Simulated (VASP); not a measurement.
All values below come from PBEsol GGA, VASP's PBE PAW potentials (set 64) (plane waves; VASP 6.6.1).

Input for VASP

INCAR:
```
SYSTEM = TePt
PREC = Accurate
ENCUT = 300
EDIFF = 1E-6
NELM = 100
ALGO = Normal
LREAL = .FALSE.
LASPH = .TRUE.
ISMEAR = 0
SIGMA = 0.136
GGA = PS
LMAXMIX = 6
LWAVE = .FALSE.
LCHARG = .FALSE.
ISIF = 2
```

File KPOINTS:
```
Automatic mesh
0
Gamma
5 5 3
0 0 0
```

### POSCAR
```
TePt
1
    4.1110000000     0.0000000000     0.0000000000
   -2.0555000000     3.5602300000     0.0000000000
    0.0000000000     0.0000000000     5.4460000000
Pt Te
2 2
Direct
  0.0000000000   0.0000000000   0.0000000000
  0.0000000000   0.0000000000   0.5000000000
  0.3333330000   0.6666670000   0.2500000000
  0.6666670000   0.3333330000   0.7500000000
```

POTCAR, in this order: Pt Te (PBE.64 set). Program: vasp_std.

Output of the run:

OSZICAR:
```
       N       E                     dE             d eps       ncg     rms          rms(c)
DAV:   1     0.121842514075E+03    0.12184E+03   -0.10521E+04   416   0.901E+02
DAV:   2    -0.160572853042E+02   -0.13790E+03   -0.12977E+03   488   0.211E+02
DAV:   3    -0.219726391057E+02   -0.59154E+01   -0.57669E+01   460   0.423E+01
DAV:   4    -0.220888134223E+02   -0.11617E+00   -0.11459E+00   496   0.633E+00
DAV:   5    -0.220913833575E+02   -0.25699E-02   -0.25668E-02   472   0.845E-01    0.248E+01
DAV:   6    -0.217632408767E+02    0.32814E+00   -0.11332E+00   452   0.894E+00    0.146E+01
DAV:   7    -0.216877924148E+02    0.75448E-01   -0.31416E-01   428   0.448E+00    0.278E+00
DAV:   8    -0.216535766394E+02    0.34216E-01   -0.11637E-01   424   0.311E+00    0.117E+00
DAV:   9    -0.216540072183E+02   -0.43058E-03   -0.60060E-03   464   0.446E-01    0.445E-01
DAV:  10    -0.216538576648E+02    0.14955E-03   -0.18357E-03   420   0.324E-01    0.898E-02
DAV:  11    -0.216538004855E+02    0.57179E-04   -0.13277E-04   436   0.101E-01    0.699E-02
DAV:  12    -0.216538037291E+02   -0.32436E-05   -0.15663E-05   448   0.233E-02    0.815E-03
DAV:  13    -0.216538037823E+02   -0.53218E-07   -0.29507E-07   208   0.401E-03
   1 F= -.21653804E+02 E0= -.21637076E+02  d E =-.334560E-01
```

File OUTCAR:
```
------------------------ aborting loop because EDIFF is reached ----------------------------------------
  FORCE on cell =-STRESS in cart. coord.  units (eV):
  Direction    XX          YY          ZZ          XY          YZ          ZX
  --------------------------------------------------------------------------------------
  Total        5.5209277      5.5209263      5.8184260     -0.0000000      0.0000000      0.0000000
  in kB      110.9735478    110.9735207    116.9534215     -0.0000000      0.0000000      0.0000000
  external PRESSURE =     112.9668300 kB  Pullay stress =       0.0000000 kB
  volume of cell :       79.71
      direct lattice vectors                 reciprocal lattice vectors
     4.111000000  0.000000000  0.000000000     0.243249818  0.140440365  0.000000000
    -2.055500000  3.560230000  0.000000000     0.000000000  0.280880730  0.000000000
     0.000000000  0.000000000  5.446000000     0.000000000  0.000000000  0.183621006
 POSITION                                       TOTAL-FORCE (eV/Angst)
 -----------------------------------------------------------------------------------
      0.00000      0.00000      0.00000        -0.000000      0.000000      0.000000
      0.00000      0.00000      2.72300        -0.000000      0.000000      0.000000
     -0.00000      2.37349      1.36150         0.000000      0.000000     -0.000000
      2.05550      1.18674      4.08450        -0.000000     -0.000000     -0.000000
 -----------------------------------------------------------------------------------
    total drift:                                0.000000     -0.000000      0.000000
  FREE ENERGIE OF THE ION-ELECTRON SYSTEM (eV)
  ---------------------------------------------------
  free  energy   TOTEN  =       -21.6538037823 eV

  energy  without entropy=      -21.6203477726  energy(sigma->0) =      -21.63707578
```
(Selected blocks of OUTCAR.)

At this cut-off the stress carries a Pulay error, which pulls relaxed volumes low.

The structure comes from a measured TePt entry of the Crystallography Open Database, whose conditions weren't checked. The cell was not relaxed at this level. The k-mesh is coarse (spacing up to 0.38 per Å, 2π included), so the numbers may not be converged in it.
